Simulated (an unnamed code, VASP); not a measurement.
# K2LiBrF2 in two plane-wave programs, part 2 of 2

Aim: how closely do two programs agree when they are given the same cell, functional and k mesh? The cell is generated by rule, not measured, and may not be a known phase. Of the first pair: The cell is taken from a series of runs on this material, whose earlier steps may have relaxed, scaled, displaced or heated it; both programs get it as it stands.

VASP 6.6.1 and the unnamed code.

So far: Starting point; the unnamed code: relaxation of cell and atoms, PBEsol, pair 1.

## 3. VASP: relaxation of cell and atoms, PBEsol, pair 1

Level of this step: PBEsol; plane waves and PAW (Br, F, K_sv, Li_sv); invented cell (VASP).

The same cell, functional and mesh now go to VASP, with its own data sets.

Lines of VASP's logs that name or quote its potential files are left out.

File INCAR:

```
SYSTEM = K2LiBrF2
PREC = Accurate
ENCUT = 750
EDIFF = 1E-07
NELM = 120
ISMEAR = 0
SIGMA = 0.01
LREAL = .FALSE.
ALGO = Normal
GGA = PS
NBANDS = 27
LORBIT = 11
LWAVE = .FALSE.
LCHARG = .FALSE.
ISIF = 3
IBRION = 2
NSW = 80
EDIFFG = -0.005
LASPH = .TRUE.
GGA_COMPAT = .FALSE.
NELMIN = 4
EFERMI = MIDGAP
KPAR = 2
```

File POSCAR:

```
K2LiBrF2
1.0
   -1.8260390000      1.8260390000      9.5323840000
    1.8260390000     -1.8260390000      9.5323840000
    1.8260390000      1.8260390000     -9.5323840000
Br F K Li
1 2 2 1
Direct
    0.8265187386      0.8265187386      0.0000000000
    0.5263358568      0.5263358568      0.0000000000
    0.1891779643      0.1891779643      0.0000000000
    0.9960983003      0.9960983003      0.0000000000
    0.6595582490      0.6595582490      0.0000000000
    0.2844565955      0.2844565955      0.0000000000
```

File KPOINTS:

```
Automatic mesh
0
Gamma
8 8 8
0 0 0
```

Potentials, in the order of the species: Br, F, K_sv and Li_sv (PBE family, release 64).

The run is started by

```sh
$ mpirun -np 2 vasp_std
```

Numbers of over 12 decimals in the logs are rounded to 6 here.

Log:

```text
[banner, memory and clock lines left out]
running    2 mpi-ranks, on    1 nodes
 distrk:  each k-point on    1 cores,    2 groups
 distr:  one band on    1 cores,    1 groups

 POSCAR found type information on POSCAR BrF K Li
 POSCAR found :  4 types and       6 ions
|                                                                             |
|               ----> ADVICE to this user running VASP <----                  |
|                                                                             |
|     You enforced a specific xc type in the INCAR file but a different       |
|     [... a line on the potential file left out ...]
|     I HOPE YOU KNOW WHAT YOU ARE DOING!                                     |
|                                                                             |

 LDA part: xc-table for (Slater+PW92), standard interpolation
 POSCAR, INCAR and KPOINTS ok, starting setup
 FFT: planning ... GRIDC
 FFT: planning ... GRID_SOFT
 FFT: planning ... GRID
 WAVECAR not read
 entering main loop
       N       E                     dE             d eps       ncg     rms          rms(c)
DAV:   1     0.419678905511E+03    0.41968E+03   -0.24781E+04  3186   0.194E+03
DAV:   2     0.863046377105E+01   -0.41105E+03   -0.39928E+03  3806   0.447E+02
DAV:   3    -0.227082467179E+02   -0.31339E+02   -0.31244E+02  3896   0.115E+02
DAV:   4    -0.265958897501E+02   -0.38876E+01   -0.38797E+01  6244   0.226E+01
DAV:   5    -0.266607887267E+02   -0.64899E-01   -0.64888E-01  4090   0.362E+00    0.894E+00
DAV:   6    -0.241518480432E+02    0.25089E+01   -0.10421E+01  3507   0.172E+01    0.523E+00
DAV:   7    -0.240743898964E+02    0.77458E-01   -0.63278E-01  4729   0.420E+00    0.377E+00
DAV:   8    -0.240342359559E+02    0.40154E-01   -0.25462E-01  3876   0.379E+00    0.663E-01
DAV:   9    -0.240323735544E+02    0.18624E-02   -0.44963E-02  4316   0.128E+00    0.229E-01
DAV:  10    -0.240355908489E+02   -0.32173E-02   -0.65037E-03  4755   0.486E-01    0.130E-01
DAV:  11    -0.240365803706E+02   -0.98952E-03   -0.17422E-03  4028   0.292E-01    0.427E-02
DAV:  12    -0.240366827996E+02   -0.10243E-03   -0.58130E-04  4070   0.165E-01    0.304E-02
DAV:  13    -0.240366877630E+02   -0.49634E-05   -0.11378E-04  4916   0.644E-02    0.154E-02
DAV:  14    -0.240366923170E+02   -0.45540E-05   -0.32329E-05  3835   0.413E-02    0.545E-03
DAV:  15    -0.240366923194E+02   -0.24411E-08   -0.10168E-05  4609   0.231E-02    0.664E-03
DAV:  16    -0.240366932786E+02   -0.95916E-06   -0.30986E-06  3585   0.108E-02    0.228E-03
DAV:  17    -0.240366933096E+02   -0.31070E-07   -0.39560E-07  4446   0.356E-03
   1 F= -.24036693E+02 E0= -.24036693E+02  d E =-.240367E+02
[... from here on, the cycles between the ionic steps are left out ...]
   2 F= -.24036768E+02 E0= -.24036768E+02  d E =-.748281E-04
   3 F= -.24036784E+02 E0= -.24036784E+02  d E =-.902177E-04
   4 F= -.24036784E+02 E0= -.24036784E+02  d E =-.907509E-04
   5 F= -.24036784E+02 E0= -.24036784E+02  d E =-.906189E-04
   6 F= -.24036791E+02 E0= -.24036791E+02  d E =-.696147E-05
   7 F= -.24036808E+02 E0= -.24036808E+02  d E =-.237586E-04
   8 F= -.24036825E+02 E0= -.24036825E+02  d E =-.414486E-04
 curvature:  -6.23 expect dE=-0.213E-04 dE for cont linesearch -0.132E-06
 trial: gam= 0.50801 g(F)=  0.289E-05 g(S)=  0.532E-06 ort =-0.389E-06 (trialstep = 0.323E+01)
 search vector abs. value=  0.488E-05
 bond charge predicted
       N       E                     dE             d eps       ncg     rms          rms(c)
DAV:   1    -0.240368211554E+02    0.41607E-05   -0.83691E-03  3186   0.590E-01    0.229E-02
DAV:   2    -0.240368349250E+02   -0.13770E-04   -0.20331E-04  3726   0.966E-02    0.114E-02
DAV:   3    -0.240368330336E+02    0.18914E-05   -0.86006E-06  5116   0.156E-02    0.642E-03
DAV:   4    -0.240368319977E+02    0.10359E-05   -0.20835E-06  4248   0.110E-02    0.138E-03
DAV:   5    -0.240368319816E+02    0.16064E-07   -0.25770E-07  3893   0.358E-03
   9 F= -.24036832E+02 E0= -.24036832E+02  d E =-.660445E-05
 trial-energy change:   -0.000007  1 .order   -0.000007   -0.000010   -0.000003
 step:   4.4396(harm=  4.4396)  dis= 0.00081  next Energy=   -24.036833 (dE=-0.716E-05)
 reached required accuracy - stopping structural energy minimisation
```

From OUTCAR (step 3):

```text
ion  position               nearest neighbor table
   1  0.827  0.827  0.000-   5 3.18   4 3.23
   2  0.526  0.526  0.000-   5 2.54   4 2.65   4 2.65   4 2.65   4 2.65
   3  0.189  0.189  0.000-   6 1.82   5 2.64   5 2.64   5 2.64   5 2.64
   4  0.996  0.996  0.000-   2 2.65   2 2.65   2 2.65   2 2.65   1 3.23
   5  0.660  0.660  0.000-   2 2.54   3 2.64   3 2.64   3 2.64   3 2.64   1 3.18
   6  0.284  0.284  0.000-   3 1.82

  LATTYP: Found a body centered tetragonal cell.
 ALAT       =     3.6520780000
 C/A-ratio  =     5.2202521414

 Subroutine GETGRP returns: Found  8 space group operations
 (whereof  8 operations were pure point group operations)

The static configuration has the point symmetry C_4v.

 Found     59 irreducible k-points:

   k-points           NKPTS =     59   k-points in BZ     NKDIM =     59   number of bands    NBANDS=     27

   dimension x,y,z NGX =    90 NGY =   90 NGZ =   90
   dimension x,y,z NGXF=   180 NGYF=  180 NGZF=  180

   ENCUT  =  750.0 eV  55.12 Ry    7.42 a.u.  22.05 22.05 22.05*2*pi/ulx,y,z

   NELECT =      42.0000    total number of electrons

 k-points in reciprocal lattice and weights: Automatic mesh
   0.00000000  0.00000000  0.00000000       0.002
   0.12500000  0.00000000  0.00000000       0.016
   0.25000000  0.00000000  0.00000000       0.016
   0.37500000  0.00000000 -0.00000000       0.016
   0.50000000  0.00000000  0.00000000       0.008
   0.12500000  0.12500000  0.00000000       0.016
   0.25000000  0.12500000 -0.00000000       0.031
   0.37500000  0.12500000  0.00000000       0.031
   0.50000000  0.12500000 -0.00000000       0.031
[...]
-0.37500000 -0.37500000  0.37500000       0.004
   0.50000000  0.50000000  0.50000000       0.002

 average (electrostatic) potential at core
       1 -64.7138       2 -77.5035       3 -78.0378       4 -35.9602       5 -35.7249
       6 -63.4712

 E-fermi :   1.1376

 k-point     1 :       0.0000    0.0000    0.0000
  band No.  band energies     occupation
    ...
     17      -2.5879      2.00000
     18      -2.5879      2.00000
     19      -2.4101      2.00000
     20      -1.2834      2.00000
     21      -1.2834      2.00000
     22       3.1707      0.00000
     23       4.8735      0.00000
     24       6.0009      0.00000
     25       6.0829      0.00000
     26       6.5342      0.00000
    ...

 k-point     2 :       0.1250    0.0000    0.0000
  band No.  band energies     occupation
    ...
     17      -2.6754      2.00000
     18      -2.6256      2.00000
     19      -2.3687      2.00000
     20      -1.7327      2.00000
     21      -1.2321      2.00000
     22       3.4941      0.00000
     23       5.0551      0.00000
     24       6.1825      0.00000
     25       6.2917      0.00000
     26       6.7822      0.00000
    ...

 k-point     3 :       0.2500    0.0000    0.0000
  band No.  band energies     occupation
    ...
     17      -2.8048      2.00000
     18      -2.7161      2.00000
     19      -2.5872      2.00000
     20      -2.2693      2.00000
     21      -1.1008      2.00000
     22       4.2338      0.00000
     23       5.2625      0.00000
     24       6.2875      0.00000
     25       6.6948      0.00000
     26       7.0635      0.00000
    ...

  Total       -0.0009704     -0.0009704      0.0033416      0.0000000      0.0000000      0.0000000
  in kB       -0.0122143     -0.0122143      0.0420604      0.0000000      0.0000000      0.0000000
  external PRESSURE =       0.0058773 kB  Pullay stress =       0.0000000 kB

  energy-cutoff  :      750.00
  volume of cell :      127.29
      direct lattice vectors                 reciprocal lattice vectors
    -1.826331692  1.826331692  9.540562046     0.000000000  0.273772832  0.052407814
     1.826331692 -1.826331692  9.540562046     0.273772832  0.000000000  0.052407814
     1.826331692  1.826331692 -9.540562046     0.273772832  0.273772832  0.000000000

 POSITION                                       TOTAL-FORCE (eV/Angst)
 -----------------------------------------------------------------------------------
      0.00000      0.00000     15.77055         0.000000      0.000000      0.002397
      0.00000      0.00000     10.03926        -0.000000     -0.000000     -0.000043
      0.00000      0.00000      3.61277         0.000000      0.000000     -0.001651
      0.00000      0.00000     19.00244        -0.000000     -0.000000     -0.002345
      0.00000      0.00000     12.58411         0.000000      0.000000      0.001526
      0.00000      0.00000      5.43413        -0.000000     -0.000000      0.000116
 -----------------------------------------------------------------------------------
    total drift:                                0.000000      0.000000     -0.000526

  FREE ENERGIE OF THE ION-ELECTRON SYSTEM (eV)
  ---------------------------------------------------
  free  energy   TOTEN  =       -24.0368319816 eV

  energy  without entropy=      -24.0368319816  energy(sigma->0) =      -24.03683198

 reached required accuracy - stopping structural energy minimisation

 total charge
# of ion       s       p       d       tot
------------------------------------------
    1        1.594   3.299   0.004   4.898
    2        1.723   4.342   0.000   6.065
    3        1.723   4.360   0.000   6.083
    4        1.956   5.575   0.030   7.562
    5        1.958   5.581   0.037   7.576
    6        2.014   0.049   0.000   2.064
--------------------------------------------------
tot         10.969  23.207   0.072  34.247

[... 3 further parts left out ...]
```

CONTCAR:

```
K2LiBrF2
   1.00000000000000
    -1.8263316916372749    1.8263316916372749    9.5405620461764755
     1.8263316916372749   -1.8263316916372749    9.5405620461764755
     1.8263316916372749    1.8263316916372749   -9.5405620461764755
  Br              F               K               Li
     1     2     2     1
Direct
     0.8264998082935753    0.8264998082935753    0.0000000000000000
     0.5261356878548937    0.5261356878548937    0.0000000000000000
     0.1893371841201074    0.1893371841201074    0.0000000000000000
     0.9958762924545445    0.9958762924545445    0.0000000000000000
     0.6595056415954541    0.6595056415954541    0.0000000000000000
     0.2847910901814312    0.2847910901814312    0.0000000000000000
```

## 4. Differences

Known differences besides the potentials themselves: fixed occupations in the unnamed code, narrow Gaussian smearing in VASP; the cutoff is 420 eV in the unnamed code and 750 eV in VASP; the unnamed code makes its cores anew for this functional, VASP keeps those of its PBE data sets; the unnamed code adds a Pulay correction to the stress that steers its cell, VASP none. Total energies have different zeros and are not compared.

Compared:

| quantity | unnamed code | VASP | difference |
| --- | --- | --- | --- |
| volume (Å³) | 127.20 | 127.29 | -0.07 % |
| edge a after relaxation, in the typed setting (Å) | 9.883 | 9.884 | -0.01 % |

## 5. VASP: relaxation of cell and atoms, PBEsol, pair 2

The relaxed volume is the usual yardstick between codes: in a stiff, nearly cubic crystal its relative difference is about their pressure difference at one cell divided by the bulk modulus. Its start cell is another than that of the pair before, and may be another structure of the material.

INCAR is that of step 3.

File POSCAR:

```
K2LiBrF2
1.0
    2.5836510724      2.5836510724      0.0000000000
   -2.5836510724      2.5836510724      0.0000000000
    2.5836510724      0.0000000000      9.5291115331
Br F K Li
1 2 2 1
Direct
    0.1734579293      0.8265420707      0.6530841413
    0.4738675091      0.5261324909      0.0522649819
    0.8107868469      0.1892131531      0.3784263061
    0.0040305060      0.9959694940      0.9919389880
    0.3404844214      0.6595155786      0.3190311573
    0.7152269204      0.2847730795      0.5695461590
```

KPOINTS is that of step 3.

The run is started by

```sh
$ mpirun -np 2 vasp_std
```

Log:

```text
[banner, memory and clock lines left out]
running    2 mpi-ranks, on    1 nodes
[...]
[... a notice as in an earlier step ...]

 LDA part: xc-table for (Slater+PW92), standard interpolation
 POSCAR, INCAR and KPOINTS ok, starting setup
[...]
entering main loop
       N       E                     dE             d eps       ncg     rms          rms(c)
DAV:   1     0.422891467702E+03    0.42289E+03   -0.24831E+04  3186   0.194E+03
DAV:   2     0.998258684506E+01   -0.41291E+03   -0.40078E+03  3785   0.446E+02
DAV:   3    -0.225662179223E+02   -0.32549E+02   -0.32445E+02  3880   0.117E+02
DAV:   4    -0.265936021103E+02   -0.40274E+01   -0.40194E+01  6284   0.231E+01
[...]
DAV:  15    -0.240368484378E+02   -0.11803E-07   -0.10292E-05  4657   0.232E-02    0.662E-03
DAV:  16    -0.240368494138E+02   -0.97598E-06   -0.32129E-06  3551   0.110E-02    0.231E-03
DAV:  17    -0.240368494399E+02   -0.26190E-07   -0.39179E-07  4425   0.355E-03
   1 F= -.24036849E+02 E0= -.24036849E+02  d E =-.240368E+02
[...]
N       E                     dE             d eps       ncg     rms          rms(c)
DAV:   1    -0.240368987197E+02   -0.49306E-04   -0.20327E-03  3225   0.317E-01    0.366E-02
DAV:   2    -0.240368754822E+02    0.23238E-04   -0.50815E-05  4172   0.497E-02    0.176E-02
DAV:   3    -0.240368678873E+02    0.75948E-05   -0.10012E-05  4164   0.226E-02    0.758E-03
DAV:   4    -0.240368669085E+02    0.97883E-06   -0.18824E-06  5052   0.845E-03    0.382E-03
DAV:   5    -0.240368665444E+02    0.36413E-06   -0.25125E-07  3085   0.367E-03    0.830E-04
DAV:   6    -0.240368664863E+02    0.58085E-07   -0.63288E-08  1806   0.176E-03
   2 F= -.24036866E+02 E0= -.24036866E+02  d E =-.170463E-04
 trial-energy change:   -0.000017  1 .order   -0.000012   -0.000015   -0.000009
 step:   2.7412(harm=  2.7412)  dis= 0.00027  next Energy=   -24.036870 (dE=-0.201E-04)
 reached required accuracy - stopping structural energy minimisation
```

Parts of OUTCAR (step 5):

```text
  Total       -0.0054634     -0.0054634      0.0256072      0.0000000     -0.0000000      0.0000000
  in kB       -0.0687929     -0.0687929      0.3224353      0.0000000     -0.0000000      0.0000000
  external PRESSURE =       0.0616165 kB  Pullay stress =       0.0000000 kB

 POSITION                                       TOTAL-FORCE (eV/Angst)
 -----------------------------------------------------------------------------------
     -0.00000      2.58348      6.22535         0.000000      0.000000      0.000272
      0.00000      2.58348      0.49804         0.000000     -0.000000     -0.001553
      2.58348      2.58348      3.60725        -0.000000      0.000000      0.003130
     -0.00000      2.58348      9.45529        -0.000000     -0.000000     -0.001396
      0.00000      2.58348      3.04106         0.000000     -0.000000     -0.000229
      2.58348      2.58348      5.42910         0.000000     -0.000000     -0.000224
 -----------------------------------------------------------------------------------
    total drift:                               -0.000025      0.000000     -0.000186

  FREE ENERGIE OF THE ION-ELECTRON SYSTEM (eV)
  ---------------------------------------------------
  free  energy   TOTEN  =       -24.0368664863 eV

  energy  without entropy=      -24.0368664863  energy(sigma->0) =      -24.03686649

[... 2 parts as in an earlier step ...]

[... 2 further parts left out ...]
[key lines of the parts left out:]
E-fermi :   1.1379
```

## 6. The unnamed code: relaxation of cell and atoms, PBEsol, pair 2

Its own start cell and the same functional and mesh now go to the unnamed code, which takes its cutoff from its data sets.

The two relaxations start from unlike cells of this crystal, so only their ends are compared.

File input.yaml:

```yaml
crystal:
  lattice:
    - [2.6200644136, 2.6200644136, 0.0]
    - [-2.6200644136, 2.6200644136, 0.0]
    - [2.6200644136, 0.0, 8.9354938772]
  atoms:
    - { symbol: Br, position: [0.167420907, 0.832579093, 0.6651581861] }
    - { symbol: F, position: [0.4849863384, 0.5150136616, 0.0300273232] }
    - { symbol: F, position: [0.8308923289, 0.1691076711, 0.3382153424] }
    - { symbol: K, position: [0.9889413212, 0.0110586788, 0.0221173577] }
    - { symbol: K, position: [0.3453726333, 0.6546273667, 0.3092547335] }
    - { symbol: Li, position: [0.7002406363, 0.2997593637, 0.5995187275] }
kpoints:
  mp_grid: { grid: [8, 8, 8] }
hamiltonian:
  xc: pbesol
scf:
  occupations: { method: fixed }
output:
  forces: true
  stress: true
  eigenvalues: true
  write_density: true
  write_potential: true
  elf: true
  volumetric_format: npy
relax:
  adjacent_minimum: "off"
  f_tol: 0.002
  max_steps: 120
  cell: { stress_tol: 0.03 }
```

The run is started by

```sh
$ dft run input.yaml --threads 8 --pin off --max-ram 14336MiB --backend cpu --events-out ev --progress --plain --runs-dir out
```

Log:

```text
[...]
Crystal: 6 atoms, lattice volume = 122.680 Å³
Basis set: ecut = 420 eV, 2409 PW (Γ), exchange–correlation on 50×50×128 points (8 copies of the dense FFT grid, shifted against one another)
Bands: 27, of which v1, the nominal top of the filled ones, is band 21 counted from 1 (20 counted from 0)
Symmetry: 8 space group operations
[...]
k-points: 59 of 512 (time reversal used)
[...]
cell:  # Å, volume = 127.1398 Å³
    - [2.582409, 2.582409, 0]
    - [-2.582409, 2.582409, 0]
    - [2.582409, 0, 9.532384]
  atoms:
    - { symbol: Br, position: [0.173481, 0.826519, 0.653038] }
    - { symbol: F, position: [0.473664, 0.526336, 0.052672] }
    - { symbol: F, position: [0.810822, 0.189178, 0.378356] }
    - { symbol: K, position: [1.003902, -0.00390166, -0.00780332] }
    - { symbol: K, position: [0.340442, 0.659558, 0.319117] }
    - { symbol: Li, position: [0.715543, 0.284457, 0.568913] }
[key lines of the parts left out:]
SCF converged after 7 iterations
Free energy (F): -7580.852568 eV
Fermi energy:    2.246100 eV
P = ⅓ Tr σ = 0.0070 GPa (0.070 kbar)
```

Elapsed: 91 s, on 8 threads of AMD EPYC 7R43 (Zen 3), shared host; peak memory 0.66 GiB.

## 7. Differences

Compared:

| quantity | unnamed code | VASP | difference |
| --- | --- | --- | --- |
| volume (Å³) | 127.14 | 127.24 | -0.08 % |
| edge a after relaxation, in the typed setting (Å) | 3.652 | 3.654 | -0.04 % |
| edge c after relaxation, in the typed setting (Å) | 9.876 | 9.876 | +0.00 % |

## 8. Results

- difference in volume (relaxation of cell and atoms, PBEsol, pair 1): -0.071 %
- difference in volume (relaxation of cell and atoms, PBEsol, pair 2): -0.080 %

The difference in volume is -0.080 % (relaxation of cell and atoms, PBEsol, pair 2), within the 1.2 % picked in this series as the mark of a large difference, as far as the stopping tolerances let one tell. How closely two codes agree says nothing of how well the functional describes the real material.

[Lines on the potential files, build, host, timing and source positions are cut from VASP's logs without a mark.]

[Logs are printed without paths, hosts, clocks, repeated set-up lines and the standing remarks that a program may print on its own settings, such as how far it seeks lower states.]

[Hosts, paths, dates, database ids (printed as entryN), source tags and the programs' standing remarks are cut or masked in the printed files.]

[VASP runs that did not converge can be left out without a line of their own.]
